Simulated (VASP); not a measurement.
# Al₃₁CrN₃₂: excited state by fixed occupations

Al₃₁CrN₃₂, defect, 64 atoms in the cell. PBE, excited states by fixed occupations; PAW potentials Al, N, Cr_pv (PBE set).

Electron moved: highest filled to lowest empty minority-spin level, shared evenly among levels of one energy; Spin moment (muB): 3.

## Input

INCAR.step1:
```
  ALGO = Normal
  EDIFF = 1E-6
  EDIFFG = -0.01
  ENCUT = 400
  GGA = PE
  IBRION = 2
  ISMEAR = 0
  ISPIN = 2
  ISYM = 0
  LASPH = T
  LCHARG = F
  LMAXMIX = 4
  LORBIT = 11
  LREAL = Auto
  LWAVE = T
  MAGMOM = 0.0469 0.0469 0.0469 0.0469 0.0469 0.0469 0.0469 0.0469 0.0469 0.0469 0.0469 0.0469 0.0469 0.0469 0.0469 0.0469 0.0469 0.0469 0.0469 0.0469 0.0469 0.0469 0.0469 0.0469 0.0469 0.0469 0.0469 0.0469 0.0469 0.0469 0.0469 0.0469 0.0469 0.0469 0.0469 0.0469 0.0469 0.0469 0.0469 0.0469 0.0469 0.0469 0.0469 0.0469 0.0469 0.0469 0.0469 0.0469 0.0469 0.0469 0.0469 0.0469 0.0469 0.0469 0.0469 0.0469 0.0469 0.0469 0.0469 0.0469 0.0469 0.0469 0.0469 0.0469
  NBANDS = 156
  NELM = 200
  NSW = 80
  NUPDOWN = 3
  PREC = Normal
  SIGMA = 0.01
```

INCAR.step2, as INCAR.step1 but for:
```
- ALGO = Normal
- EDIFF = 1E-6
- EDIFFG = -0.01
- IBRION = 2
- ISMEAR = 0
- NSW = 80
- NUPDOWN = 3
+ ALGO = All
+ EDIFF = 1E-5
+ FERDO = 130*1 1*0 3*0.333333 22*0
+ FERWE = 134*1 22*0
+ ISMEAR = -2
+ ISTART = 1
+ LDIAG = F
```

INCAR.step3, as INCAR.step2 but for:
```
+ EDIFFG = -0.03
+ IBRION = 2
+ NSW = 40
+ POTIM = 0.2
```

INCAR.step4, as INCAR.step3 but for:
```
- ALGO = All
- EDIFF = 1E-5
- EDIFFG = -0.03
- FERDO = 130*1 1*0 3*0.333333 22*0
- FERWE = 134*1 22*0
- IBRION = 2
- ISMEAR = -2
- ISTART = 1
- LDIAG = F
- LWAVE = T
- NSW = 40
- POTIM = 0.2
+ ALGO = Normal
+ EDIFF = 1E-6
+ ISMEAR = 0
+ LWAVE = F
+ NUPDOWN = 3
```

KPOINTS:
```
k-points
0
Gamma
  1 1 1
```

POSCAR.step1:
```
Al31CrN32
1.0
    8.8000000000      0.0000000000      0.0000000000
    0.0000000000      8.8000000000      0.0000000000
    0.0000000000      0.0000000000      8.8000000000
Al N Cr
31 32 1
Direct
    0.0013731700      0.2515330900      0.2505008000
    0.2498578600     -0.0018228600      0.2508166600
    0.2510413500      0.2496280700      0.0010034100
    0.0015511500      0.0001938600      0.5012875100
    0.0004363700      0.2481153200      0.7495498200
    0.2496209600      0.0006886000      0.7491059400
    0.2495884200      0.2489935500      0.5000432800
    0.0001664200      0.5011947500      0.0009930000
    0.0002742800      0.7503614100      0.2502110000
    0.2502153900      0.5018450400      0.2472622500
    0.2498879200      0.7504429000      0.0013714700
   -0.0011559600      0.5004817200      0.5010670400
   -0.0004185300      0.7479185000      0.7496787100
    0.2487230600      0.5008273400      0.7491207400
    0.2521109900      0.7502484300      0.4991724200
    0.4995142400     -0.0011534600      0.0005303000
    0.5017821800      0.2498427600      0.2511386200
    0.7490167800      0.0004377200      0.2527057100
    0.7484903500      0.2514879800      0.0014213500
    0.4979512600     -0.0015423900      0.4989783100
    0.5011883800      0.2496001200      0.7498971700
    0.7508912500      0.0002212600      0.7503436900
    0.7497220000      0.2513644000      0.4992028600
    0.5019901900      0.4997024700     -0.0008201500
    0.5008210200      0.7505985400      0.2478355200
    0.7503370500      0.4985513600      0.2491426000
    0.7509789500      0.7491046300      0.0004880300
    0.4996524400      0.5022801600      0.4999739800
    0.4987474200      0.7488268800      0.7490523700
    0.7502257200      0.5000769300      0.7511811600
    0.7502691100      0.7502247200      0.5004460500
    0.1249302600      0.1254090800      0.1259663300
    0.1259661500      0.3744560900      0.3730661400
    0.3741562300      0.1253943900      0.3722457300
    0.3745326800      0.3755830400      0.1244313500
    0.1238010100      0.1270641200      0.6266442900
    0.1247765700      0.3765726100      0.8765447800
    0.3737847600      0.1281140200      0.8740029300
    0.3747682300      0.3738217600      0.6251543100
    0.1235713900      0.6250568500      0.1262944400
    0.1253064500      0.8747629100      0.3768191600
    0.3740436400      0.6261619200      0.3747179000
    0.3753059500      0.8750958800      0.1252050300
    0.1249985000      0.6241697100      0.6244117000
    0.1255586300      0.8749335600      0.8737339900
    0.3742532500      0.6242667300      0.8749905100
    0.3752547900      0.8751545900      0.6243074800
    0.6250696000      0.1234935100      0.1217711000
    0.6249845000      0.3731669500      0.3739692600
    0.8736738000      0.1257571500      0.3736668800
    0.8753535000      0.3744832700      0.1236326500
    0.6232467700      0.1255591800      0.6254720300
    0.6259114100      0.3771117100      0.8753384700
    0.8753479600      0.1248869500      0.8751461300
    0.8746270100      0.3740077300      0.6272883200
    0.6229060300      0.6253090900      0.1255226000
    0.6251893300      0.8739247500      0.3747986800
    0.8744910200      0.6237929000      0.3749598600
    0.8745481000      0.8743825500      0.1257848100
    0.6238037800      0.6255062700      0.6243111000
    0.6254890200      0.8750816100      0.8752754000
    0.8738883700      0.6241197900      0.8740269000
    0.8751954100      0.8758452700      0.6262214700
   -0.0005725200      0.0000915200     -0.0018412000
```

Commands (each step's output is kept before the next begins):
```
cat potpaw_PBE.64/Al/POTCAR potpaw_PBE.64/N/POTCAR potpaw_PBE.64/Cr_pv/POTCAR > POTCAR
cp INCAR.step1 INCAR
cp POSCAR.step1 POSCAR
mpirun -np 4 vasp_gam > vasp.out
cp CONTCAR POSCAR
cp INCAR.step2 INCAR
mpirun -np 4 vasp_gam > vasp.out
cp INCAR.step3 INCAR
mpirun -np 4 vasp_gam > vasp.out
cp CONTCAR POSCAR
rm WAVECAR CHG
cp INCAR.step4 INCAR
mpirun -np 4 vasp_gam > vasp.out
```

## Result

- Vertical excitation (eV): 3.21
- Zero-phonon line (eV): 3.19
- Vertical emission (eV): 3.16

Limits: The levels moved can belong to the host crystal rather than to the defect; other total spins weren't compared; the defect repeats every 8.8 Å, so neighbours still act on it; the other spin has levels only 0.2 eV apart, so lower excitations exist.

VASP 6.6.1 took 858 s on 4 cores (Intel Xeon 6975P-C (Granite Rapids)), a shared host.
